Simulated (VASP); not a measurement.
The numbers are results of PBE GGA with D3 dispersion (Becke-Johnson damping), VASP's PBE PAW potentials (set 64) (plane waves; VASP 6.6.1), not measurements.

VASP input:

File POSCAR:
```
CdI2
1.0
  2.1415915112  -3.7093455975   0.0000000000
  2.1415915112   3.7093455975   0.0000000000
  0.0000000000   0.0000000000   6.9576923652
Cd I
1 2
direct
  0.0000000000   0.0000000000   1.0000000000
  0.3333330000   0.6666670000   0.2518289783
  0.6666670000   0.3333330000   0.7481710217
```

File KPOINTS:
```
Automatic mesh
0
Gamma
6 6 4
0 0 0
```

INCAR:
```
LCHARG  =  .FALSE.
ISMEAR  =  0   # Gaussian
IVDW  =  12   # D3, Becke-Johnson
SIGMA  =  0.05
SYSTEM  =  CdI2
LWAVE  =  .FALSE.
ALGO  =  Normal
NSW  =  30   # most ionic steps
EDIFFG  =  -0.01   # ionic stop
PREC  =  Accurate
NELM  =  100   # most electronic steps
LMAXMIX  =  4   # l cut-off of mixed one-centre charges
LASPH  =  .TRUE.   # aspherical one-centre terms
ISIF  =  4
EDIFF  =  1E-7   # SCF stop (eV)
IBRION  =  2
ENCUT  =  520   # plane-wave cut-off (eV)
GGA  =  PE   # PBE
LREAL  =  .FALSE.
```

POTCAR, in this order: Cd I (PBE.64 set). Program: vasp_std.

The resulting files:

OUTCAR:
```
 ion  position               nearest neighbor table
   1  0.000  0.000  0.000-   2 3.03   3 3.03   3 3.03   2 3.03   3 3.03   2 3.03
   2  0.333  0.667  0.252-   1 3.03   1 3.03   1 3.03
   3  0.667  0.333  0.748-   1 3.03   1 3.03   1 3.03
  LATTYP: Found a hexagonal cell.
 ALAT       =     4.2831832745
 C/A-ratio  =     1.6244208850
 Subroutine PRICEL returns:
 Original cell was already a primitive cell.
 Subroutine GETGRP returns: Found 12 space group operations
The static configuration has the point symmetry D_3d.
The dynamic configuration has the point symmetry D_3d.
 Subroutine INISYM returns: Found 12 space group operations
 Subroutine IBZKPT returns following result:
 Found     24 irreducible k-points:

 Following reciprocal coordinates:
            Coordinates               Weight
  0.000000  0.000000  0.000000      1.000000
  0.166667 -0.000000  0.000000      6.000000
  0.333333  0.000000  0.000000      6.000000
  0.500000 -0.000000  0.000000      3.000000
  0.166667  0.166667  0.000000      6.000000
  0.333333  0.166667  0.000000     12.000000
  0.333333  0.333333  0.000000      2.000000
  0.000000  0.000000  0.250000      2.000000
  0.166667 -0.000000  0.250000      6.000000
 -0.000000  0.166667  0.250000      6.000000
  0.333333  0.000000  0.250000      6.000000
  0.000000  0.333333  0.250000      6.000000
  0.500000 -0.000000  0.250000      6.000000
  0.166667  0.166667  0.250000     12.000000
  0.333333  0.166667  0.250000     12.000000
 -0.166667  0.500000  0.250000     12.000000
  0.333333  0.333333  0.250000      4.000000
  0.000000  0.000000  0.500000      1.000000
  0.166667 -0.000000  0.500000      6.000000
  0.333333  0.000000  0.500000      6.000000
  0.500000 -0.000000  0.500000      3.000000
  0.166667  0.166667  0.500000      6.000000
...
```

File OSZICAR:
```
       N       E                     dE             d eps       ncg     rms          rms(c)
DAV:   1     0.162511101788E+03    0.16251E+03   -0.11599E+04   824   0.130E+03
DAV:   2     0.318858726508E+01   -0.15932E+03   -0.15612E+03  1022   0.278E+02
DAV:   3    -0.572706062913E+01   -0.89156E+01   -0.89035E+01   945   0.669E+01
DAV:   4    -0.586315796151E+01   -0.13610E+00   -0.13609E+00  1273   0.768E+00
DAV:   5    -0.586378512235E+01   -0.62716E-03   -0.62716E-03  1017   0.477E-01    0.610E+00
DAV:   6    -0.553809614814E+01    0.32569E+00   -0.73405E-01   850   0.870E+00    0.515E+00
DAV:   7    -0.551250760019E+01    0.25589E-01   -0.22432E-01   929   0.306E+00    0.218E+00
DAV:   8    -0.551232044689E+01    0.18715E-03   -0.26818E-02   879   0.195E+00    0.396E-01
DAV:   9    -0.551224218632E+01    0.78261E-04   -0.30899E-03  1006   0.628E-01    0.115E-01
DAV:  10    -0.551225669565E+01   -0.14509E-04   -0.35424E-04   875   0.204E-01    0.377E-02
DAV:  11    -0.551227012955E+01   -0.13434E-04   -0.33665E-05  1012   0.503E-02    0.173E-02
DAV:  12    -0.551227032906E+01   -0.19951E-06   -0.20821E-06  1048   0.117E-02    0.110E-02
DAV:  13    -0.551226993924E+01    0.38982E-06   -0.18021E-06   980   0.117E-02    0.150E-03
DAV:  14    -0.551226988804E+01    0.51201E-07   -0.18339E-07   689   0.467E-03
   1 F= -.64762780E+01 E0= -.64762780E+01  d E =-.647628E+01
       N       E                     dE             d eps       ncg     rms          rms(c)
DAV:   1    -0.551385848472E+01   -0.15885E-02   -0.71094E-02   817   0.148E+00    0.116E-01
DAV:   2    -0.551400611664E+01   -0.14763E-03   -0.28145E-03   989   0.301E-01    0.562E-02
DAV:   3    -0.551397229505E+01    0.33822E-04   -0.45658E-05   968   0.532E-02    0.353E-02
DAV:   4    -0.551395796375E+01    0.14331E-04   -0.20512E-05   951   0.350E-02    0.780E-03
DAV:   5    -0.551395826153E+01   -0.29778E-06   -0.25817E-06   951   0.126E-02    0.482E-03
DAV:   6    -0.551395842325E+01   -0.16172E-06   -0.81760E-08   654   0.230E-03    0.230E-03
DAV:   7    -0.551395853460E+01   -0.11135E-06   -0.67360E-08   631   0.177E-03    0.269E-04
DAV:   8    -0.551395855193E+01   -0.17331E-07   -0.69872E-09   417   0.609E-04
   2 F= -.64779114E+01 E0= -.64779114E+01  d E =-.163338E-02
       N       E                     dE             d eps       ncg     rms          rms(c)
DAV:   1    -0.551530432426E+01   -0.13458E-02   -0.34411E-01   817   0.326E+00    0.256E-01
DAV:   2    -0.551601257980E+01   -0.70826E-03   -0.13603E-02   989   0.661E-01    0.123E-01
DAV:   3    -0.551584678780E+01    0.16579E-03   -0.21930E-04   965   0.117E-01    0.770E-02
DAV:   4    -0.551577498694E+01    0.71801E-04   -0.99410E-05   927   0.772E-02    0.167E-02
DAV:   5    -0.551577568783E+01   -0.70089E-06   -0.12183E-05   953   0.275E-02    0.106E-02
DAV:   6    -0.551577628718E+01   -0.59934E-06   -0.39295E-07   937   0.484E-03    0.512E-03
DAV:   7    -0.551577671813E+01   -0.43096E-06   -0.32208E-07   853   0.362E-03    0.500E-04
DAV:   8    -0.551577676993E+01   -0.51795E-07   -0.27075E-08   567   0.110E-03
   3 F= -.64795931E+01 E0= -.64795931E+01  d E =-.331508E-02
       N       E                     dE             d eps       ncg     rms          rms(c)
DAV:   1    -0.551581169098E+01   -0.34973E-04   -0.60970E-03   819   0.435E-01    0.340E-02
DAV:   2    -0.551582455958E+01   -0.12869E-04   -0.24413E-04   990   0.887E-02    0.166E-02
DAV:   3    -0.551582182167E+01    0.27379E-05   -0.40034E-06   957   0.158E-02    0.103E-02
DAV:   4    -0.551582084764E+01    0.97403E-06   -0.17723E-06   937   0.103E-02    0.230E-03
DAV:   5    -0.551582094939E+01   -0.10175E-06   -0.20834E-07   529   0.371E-03    0.129E-03
DAV:   6    -0.551582098532E+01   -0.35935E-07   -0.18197E-08   428   0.109E-03
   4 F= -.64796176E+01 E0= -.64796176E+01  d E =-.333955E-02
       N       E                     dE             d eps       ncg     rms          rms(c)
DAV:   1    -0.551651302135E+01   -0.69207E-03   -0.51310E-02   816   0.159E+00    0.162E-01
DAV:   2    -0.551612643837E+01    0.38658E-03   -0.10962E-03   836   0.273E-01    0.804E-02
DAV:   3    -0.551594685741E+01    0.17958E-03   -0.18810E-04   932   0.111E-01    0.401E-02
DAV:   4    -0.551591652303E+01    0.30334E-04   -0.67615E-05   949   0.650E-02    0.110E-02
DAV:   5    -0.551591730862E+01   -0.78559E-06   -0.52720E-06   917   0.198E-02    0.596E-03
DAV:   6    -0.551591747812E+01   -0.16950E-06   -0.24619E-07   843   0.322E-03    0.220E-03
DAV:   7    -0.551591753592E+01   -0.57809E-07   -0.74819E-08   687   0.220E-03
   5 F= -.64798951E+01 E0= -.64798951E+01  d E =-.277529E-03
       N       E                     dE             d eps       ncg     rms          rms(c)
DAV:   1    -0.552000141847E+01   -0.40839E-02   -0.36617E-01   816   0.424E+00    0.435E-01
DAV:   2    -0.551723100298E+01    0.27704E-02   -0.78094E-03   836   0.707E-01    0.214E-01
DAV:   3    -0.551594941624E+01    0.12816E-02   -0.13112E-03   950   0.288E-01    0.107E-01
DAV:   4    -0.551572312979E+01    0.22629E-03   -0.48755E-04   941   0.179E-01    0.291E-02
DAV:   5    -0.551572912570E+01   -0.59959E-05   -0.41347E-05   925   0.556E-02    0.160E-02
DAV:   6    -0.551573036058E+01   -0.12349E-05   -0.18430E-06   901   0.885E-03    0.593E-03
DAV:   7    -0.551573085141E+01   -0.49084E-06   -0.56051E-07   921   0.588E-03    0.114E-03
DAV:   8    -0.551573088823E+01   -0.36812E-07   -0.57659E-08   576   0.163E-03
   6 F= -.64802009E+01 E0= -.64802009E+01  d E =-.583352E-03
```

**OUTCAR**
```
------------------------ aborting loop because EDIFF is reached ----------------------------------------
 Edisp (eV)   -0.96447
  FORCE on cell =-STRESS in cart. coord.  units (eV):
  Direction    XX          YY          ZZ          XY          YZ          ZX
  --------------------------------------------------------------------------------------
  Total      -0.32599    -0.32599    -0.32541    -0.00000    -0.00000     0.00000
  in kB      -4.72482    -4.72482    -4.71647    -0.00000    -0.00000     0.00000
  external pressure =       -4.72 kB  Pullay stress =        0.00 kB
  volume of cell :      110.54
      direct lattice vectors                 reciprocal lattice vectors
     2.137101132 -3.701567987 -0.000000000     0.233961787 -0.135077892  0.000000000
     2.137101132  3.701567987  0.000000000     0.233961787  0.135077892 -0.000000000
     0.000000000  0.000000000  6.986961535     0.000000000 -0.000000000  0.143123731
  FREE ENERGIE OF THE ION-ELECTRON SYSTEM (eV)
  ---------------------------------------------------
  free  energy   TOTEN  =        -6.4802009142 eV

  energy  without entropy=       -6.4802009142  energy(sigma->0) =       -6.48020091

 reached required accuracy - stopping structural energy minimisation
```
(Selected blocks of OUTCAR.)

File CONTCAR:
```
CdI2
   1.00000000000000
     2.1371011323750322   -3.7015679874689336   -0.0000000000000000
     2.1371011323750322    3.7015679874689336    0.0000000000000000
     0.0000000000000000    0.0000000000000000    6.9869615353836494
  Cd              I
     1     2
Direct
     0.0000000000000000    0.0000000000000000    0.0000000000000000
     0.3333330000000032    0.6666669999999968    0.2475297268512404
     0.6666669999999968    0.3333330000000032    0.7524702731487596
```

The compound is CdI2 in the 1T layered structure. This cell is one point of a volume scan, at 1.03 of the reference volume. Symmetry was kept, so distortions that lower it aren't found.
